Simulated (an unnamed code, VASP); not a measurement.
## Cross-check of TaSeS (2H-TaSSe bilayer, AA) between VASP and the unnamed code

Wanted: the spread between two codes on one cell, functional and k mesh. The structure shown is the start of the unnamed-code relaxation below; VASP solves that cell, so the two are compared at the walk's first step.

Method: plane waves, with VASP 6.6.1 beside it; PBE with D3(BJ), in the unnamed code.

### 1. Starting point

The cell holds 6 atoms: 2 Se, 2 Ta and 2 S. Cell: a = 3.405 Å, b = 3.405 Å, c = 51.599 Å, α = 90.0°, β = 90.0°, γ = 120.0°. Vacuum lies along c.

### 2. The unnamed code: relaxation, PBE with D3(BJ)

The unnamed code runs on its default PAW (the set named soft_2) files.

The two programs are compared at the cell with which this relaxation starts, whose forces are those of its first step.

input.yaml

```yaml
crystal:
  lattice:
    - [3.405, 0.0, 0.0]
    - [-1.7025, 2.9488164999, 0.0]
    - [0.0, 0.0, 51.5990768281]
  atoms:
    - { symbol: Se, position: [0.3333333333, 0.6666666667, 0.4002009584] }
    - { symbol: Ta, position: [0.0, 0.0, 0.4374685429], spin: 1.0 }
    - { symbol: S, position: [0.3333333333, 0.6666666667, 0.4704452077] }
    - { symbol: Se, position: [0.3333333333, 0.6666666667, 0.5295547923] }
    - { symbol: Ta, position: [0.0, 0.0, 0.5668223769], spin: 1.0 }
    - { symbol: S, position: [0.3333333333, 0.6666666667, 0.5997990416] }
  periodic: [true, true, false]
magnetization:
  spin_polarized: true
kpoints:
  mp_grid: { grid: [12, 12, 1] }
hamiltonian:
  xc: pbe
  dispersion: d3bj
scf:
  occupations: { method: fermi_dirac, width: 0.05 }
  convergence: { dr2_threshold: 1.0e-09 }
relax:
  f_tol: 0.004
  max_steps: 90
  cell: {}
output:
  write_potential: true
  write_density: true
  volumetric_format: npy
```

Run with:

```bash
dft run input.yaml --threads 4 --pin off --max-ram 6144MiB --backend cpu --events-out ev --progress --plain --runs-dir out
```

Numbers of over 12 decimals in the logs are rounded to 6 here.

The log of the run:

```text
Warning: relax.cell: scf.convergence.dr2_threshold = 1e-9 eV is looser than the 1.45612505851e-10 eV advised for a relaxation that steers and ends on the stress (1e-10 eV for each atom of the cell: 6, times the square of relax.cell.stress_2d_tol = 0.05 N/m over 20.3 Å (the atoms' height at the walk's start and 5 Å past either face), 2.463e-2 GPa, over a crystal's default 0.05). What an SCF threshold leaves in a stress goes as its square root, and in the free energy as the threshold itself, and one threshold admits the most on a small cell: [figures from the program's tests cut] Set scf.convergence.dr2_threshold to 1.45612505851e-10 eV or tighter. [rest of the remark cut]
Engine: dft, x86_64-unknown-linux-gnu
Pseudopotentials: kind: paw
Pseudopotential: Se, paw, valence charge 16, recommended cutoff 420 eV (normal), Se.paw
Pseudopotential: Ta, paw, valence charge 13, recommended cutoff 420 eV (normal), Ta.paw
Pseudopotential: S, paw, valence charge 6, recommended cutoff 420 eV (normal), S.paw
Functional definition: PBE
  parameter kappa = 0.804
  parameter beta = 0.066725
  exchange = pbe_x(kappa = kappa, mu = beta*pi^2/3)
  correlation = pbe_c(beta = beta)
Crystal: 6 atoms, lattice volume = 518.092 Å³
Basis set: ecut = 420 eV, 10133 PW (Γ), exchange–correlation on 48×48×720 points (8 copies of the dense FFT grid, shifted against one another)
Bands: 44, of which v1, the nominal top of the filled ones, is band 35 counted from 1 (34 counted from 0)
Symmetry: 6 space group operations
Space group: P3m1 (ITA 156), of the structure as read, at distance tolerance 8.0e-5 Å
Magnetic group: BNS 156.49 (UNI 1279), of the structure as read, at distance tolerance 8.0e-5 Å
k-points: 19 of 144 (time reversal used)
Non-local potential: Se, projectors of the file, l = 0: 2, l = 1: 2, l = 2: 3, l = 3: 1
Non-local potential: Ta, projectors of the file, l = 0: 3, l = 1: 2, l = 2: 2, l = 3: 1
Non-local potential: S, projectors of the file, l = 0: 2, l = 1: 2, l = 2: 2
PAW form: soft (Blöchl's): semilocal exchange-correlation on the pseudo side does not see the compensation charge
PAW one-centre angular grid: Se, 590 points (default); XC on 64 Gauss nodes
PAW one-centre angular grid: Ta, 590 points (default); XC on 64 Gauss nodes
PAW one-centre angular grid: S, 110 points (default); XC on 64 Gauss nodes
Initial density: superposition of atomic densities (neutral atoms: chi_scale 0, normalization atom)
Starting moments: Σ|m| = 2 μB on 2 of 6 sites
Initial wavefunctions: pseudopotential atomic-orbital guess
Functional: x = pbe(κ = 0.804, μ = 0.219515), c = pbe(β = 0.066725)
SCF iter   1: F=—  HF=-32614.096582 eV  |F-HF|=—  |Δ(HF+E_count)|=         —  Δρ=1.18e-2 (↑1.18e-2 ↓9.52e-3)  dr2=3.51e0  dr2_m=5.83e-2  M=1.337 μB ∫|m|=1.543 μB  β_m=0.30  ethr=3.10e-3  ⟨swp⟩=14.7  Hψ=10073  notcnv=0
Mixer restart at iter 1: flushing history
preconditioner: auto → LDOS  [metal: Δε(μ)=0.017 eV  Ē_g=8.198 eV  σ=0.050 eV  W_gap=0.09  n_scr=32 (ndim 8)  ℏωp=9.5 eV  f_vac=0.726  D(μ)=3.03/eV (n_scr^D=16)]
spin=Collinear: LDOS preconditioning applied to the charge; magnetization (m = ρ↑ − ρ↓) channel mixes plain (no charge-response kernel on spin).
SCF iter   2: F=—  HF=-32613.454258 eV  |F-HF|=—  |Δ(HF+E_count)|=   6.42e-1  Δρ=7.88e-3 (↑7.88e-3 ↓6.25e-3)  dr2=1.36e0  dr2_m=3.06e-2  M=1.314 μB ∫|m|=1.489 μB  β_m=0.51  ethr=3.10e-3  ⟨swp⟩=2.7  Hψ=2682  notcnv=0  defer=91
SCF iter   3: F=—  HF=-32613.246643 eV  |F-HF|=—  |Δ(HF+E_count)|=   2.08e-1  Δρ=2.25e-3 (↑2.17e-3 ↓2.25e-3)  dr2=5.12e-2  dr2_m=4.05e-3  M=1.238 μB ∫|m|=1.335 μB  β_m=0.72  ethr=1.95e-3  ⟨swp⟩=4.0  Hψ=3458  notcnv=0  defer=91
SCF iter   4: F=—  HF=-32613.274416 eV  |F-HF|=—  |Δ(HF+E_count)|=         —  Δρ=1.54e-3 (↑1.54e-3 ↓7.45e-4)  dr2=2.02e-2  dr2_m=4.62e-3  M=1.066 μB ∫|m|=1.107 μB  β_m=0.72  ethr=7.31e-5  ⟨swp⟩=3.6  Hψ=4056  notcnv=0  defer=97
SCF iter   5: F=—  HF=-32613.271880 eV  |F-HF|=—  |Δ(HF+E_count)|=   2.54e-3  Δρ=5.91e-4 (↑4.49e-4 ↓5.91e-4)  dr2=1.41e-3  dr2_m=1.20e-3  M=1.010 μB ∫|m|=1.038 μB  β_m=0.86  ethr=2.88e-5  ⟨swp⟩=2.9  Hψ=3176  notcnv=0  defer=97
SCF iter   6: F=—  HF=-32613.273506 eV  |F-HF|=—  |Δ(HF+E_count)|=   1.63e-3  Δρ=3.65e-4 (↑3.65e-4 ↓3.19e-4)  dr2=7.90e-4  dr2_m=5.18e-4  M=0.938 μB ∫|m|=0.959 μB  β_m=0.93  ethr=2.01e-6  ⟨swp⟩=3.7  Hψ=3763  notcnv=0  defer=98
[...]
SCF iter   3: F=—  HF=-32614.459495 eV  |F-HF|=—  |Δ(HF+E_count)|=   1.45e-8  Δρ=8.77e-7 (↑8.77e-7 ↓8.68e-7)  dr2=1.70e-9  dr2_m=3.95e-11  M=0.000 μB ∫|m|=0.000 μB  β_m=0.62  ethr=2.28e-11  ⟨swp⟩=2.9  Hψ=3252  notcnv=0
SCF iter   4: F=-32614.459495 eV  HF=-32614.459495 eV  |F-HF|=1.55e-9  |Δ(HF+E_count)|=   6.05e-9  Δρ=1.24e-7 (↑1.14e-7 ↓1.24e-7)  dr2=6.01e-11  dr2_m=1.44e-11  M=0.000 μB ∫|m|=0.000 μB  ethr=1.43e-12  ⟨swp⟩=13.8  Hψ=13789  notcnv=0
the starting moments were not kept: the SCF closed with an absolute magnetisation of 9.0e-5 μB, where they sum to 2 μB in size (2 sites). That is at most 0.1 of that sum. Measured as dr2_m measures the in/out step, that magnetisation stands 5.2e-10 eV from none, at or under the dr2_threshold of 1.0e-9 eV: it is no larger than a step whose dr2_m would equal this threshold.
SCF 7 converged in 4 iterations: F = -32614.459495 eV  dr2 = 6.01e-11
relax step   7: F+E_penalty+E_count = -32614.45949487 eV  Δ(F+E_penalty+E_count) = +3.719e-4 eV  max|allowed force component| = 1.251e-3 eV/Å  Δτ_max = 0.0000 Å  P = +0.006 N/m  Ω = 507.320 Å³  fix = [c, alpha, beta]  reactions: c +0.000 N/m  stress off target by 5.98e-3 N/m on what of the cell is left free  SCF on the basis re-selected at this cell (its energy is not comparable with the rows above)  (4 SCF iters)
basis re-selected at this cell: Δ(F+E_penalty+E_count) = +3.719e-4 eV, ΔP = +0.000 N/m vs the last step (what re-selecting the basis moved, of the pressure what is left beyond the Pulay correction that the steps carried, after the strain that the cell walked since its last selection, with what the two solves' SCF thresholds leave and, on support functions, any second-order correction that the steps lacked; it is no m [...]
WARN: The input density's exchange-correlation potential varies sharply where the density is thin. Do not read a vacuum level from v_tot or v_xc, or from such a field of the output density. On a cell that repeats whose density bears no net charge and no dipole along the vacuum's axis use v_es (v_loc + v_h of the components); under efield.dipole_correction with no amplitude use v_es + v_field, which holds any external [...]
SCF converged after 4 iterations
Magnetization: 0.0001 μB (35.0000 up, 35.0000 down)
Absolute magnetization: 0.0001 μB (∫|ρ↑−ρ↓|, with the PAW one-centre terms)
Spin contamination: 0.0000 ħ² per cell (⟨S²⟩ above its minimum at these occupations)
Per-site moments (μB) at R_I (Å): [(1.175471873029399e-6, 1.074833), (2.0734673216191488e-5, 1.015407), (3.149152545487318e-6, 1.015407), (1.2281305834567767e-6, 1.072233), (1.6548573843518024e-5, 1.018330), (1.8744327223030107e-6, 1.018330)]
Free energy (F): -32614.459495 eV
Harris-Foulkes:  -32614.459495 eV  (|F-HF|=1.55e-9)
Internal energy: -32614.417696 eV  (E = F + TS)
E sigma→0 (E₀):  -32614.438595 eV
Entropy (-TS):   -0.041799 eV (-6.966 meV/atom)
Fermi energy:    -5.597121 eV
--- Per-component energies (eV) ---
  E_band       = -2195.360369
  E_kinetic    = 1185.157300
  E_local      = -404005.015373  (includes V_loc(G=0)·N_el)
  E_nonlocal   = -1106.176425
  E_hartree    = 201155.019730
  E_xc         = -841.226260
  E_vxc        = -781.487836  (∫ρ·V_xc dr)
  E_paw        = -21816.268152  (= ΣΔE_a)
  E_vpaw       = 202.124822  (= ΣTr[D̂ρ^β])
  E_aug_tail   = -0.000886  (compensation charges beyond the density's cutoff)
  E_ewald      = 192816.181849
  E_disp       = -2.089479  (pairwise vdW)
  E_smearing   = -0.041799  (= −TS)
  E_closure    = -0.000000  (closes the sum)
  Σ components = -32614.459495   (vs F -32614.459495, Δ=0.00e0)
--- Forces (eV/Å), atoms counted from 1 ---
  atom   1  Se    -0.00000000    -0.00000000    -0.00125132
  atom   2  Ta    -0.00000000    -0.00000000     0.00074474
  atom   3  S      0.00000000    -0.00000000     0.00010128
  atom   4  Se     0.00000000    -0.00000000    -0.00091887
  atom   5  Ta     0.00000000    -0.00000000     0.00096974
  atom   6  S     -0.00000000    -0.00000000     0.00035492
  max |Σ_I F_I| component: 4.80e-7 eV/Å
--- 2D stress c σ (N/m, compression-positive) ---
        0.005984       0.000000       0.000000
        0.000000       0.005984       0.000000
        0.000000       0.000000       0.000000
  P = ½ c Tr σ = 0.0060 N/m
--- Band table (eV; the first three rows and the last of 38) ---
  k-point 0 ↑: bands = [... 31 lower, -6.4769, -6.4381, -6.4381, -4.9174, -4.4055, -2.3752, -2.3752, -2.3155, ... 5 higher]
  k-point 1 ↑: bands = [... 31 lower, -6.6072, -6.5633, -6.4260, -4.9744, -4.5510, -2.6161, -2.5344, -2.3739, ... 5 higher]
  k-point 2 ↑: bands = [... 31 lower, -6.8431, -6.7861, -6.4910, -5.2375, -4.9964, -3.0049, -2.7457, -2.5298, ... 5 higher]
  k-point 18 ↓: bands = [... 31 lower, -8.3683, -7.6793, -7.1125, -5.0059, -4.9424, -3.3095, -3.2928, -1.9138, ... 5 higher]
  the weakly bound empty levels are not read free of the cell's end (no_gap_told)
--- Relaxed structure (6 steps of the walk, 6 accepted, 1 SCFs on fresh bases) ---
  F+E_penalty+E_count = -32614.45949487 eV   max|allowed force component| = 1.251e-3 eV/Å   (the final SCF, on the basis selected at the relaxed cell)
  cell:  # Å, volume = 507.3202 Å³
    - [3.369417, -2.6336479786912943e-18, 0]
    - [-1.684709, 2.918001, 0]
    - [0, 0, 51.5990768281]
  atoms:
    - { symbol: Se, position: [0.333333, 0.666667, 0.404091] }
    - { symbol: Ta, position: [4.239293307226154e-19, -3.700743415524894e-17, 0.437687] }
    - { symbol: S, position: [0.333333, 0.666667, 0.466919] }
    - { symbol: Se, position: [0.333333, 0.666667, 0.533105] }
    - { symbol: Ta, position: [-5.931370993964794e-19, -3.700743415524894e-17, 0.566517] }
    - { symbol: S, position: [0.333333, 0.666667, 0.595973] }
```

Elapsed: 3.5 min, on 4 threads of Intel Xeon Platinum 8259CL at 2.50GHz (Skylake/Cascade Lake), shared host; peak memory 1.5 GiB.

(Continued in part 2 of 2.)

[Lines on the potential files, build, host, timing and source positions are cut from VASP's logs without a mark.]

[Logs are printed without paths, hosts, clocks, repeated set-up lines and the standing remarks that a program may print on its own settings, such as how far it seeks lower states.]

[Hosts, paths, dates, database ids (printed as entryN), source tags and the programs' standing remarks are cut or masked in the printed files.]

[VASP runs that did not converge can be left out without a line of their own.]
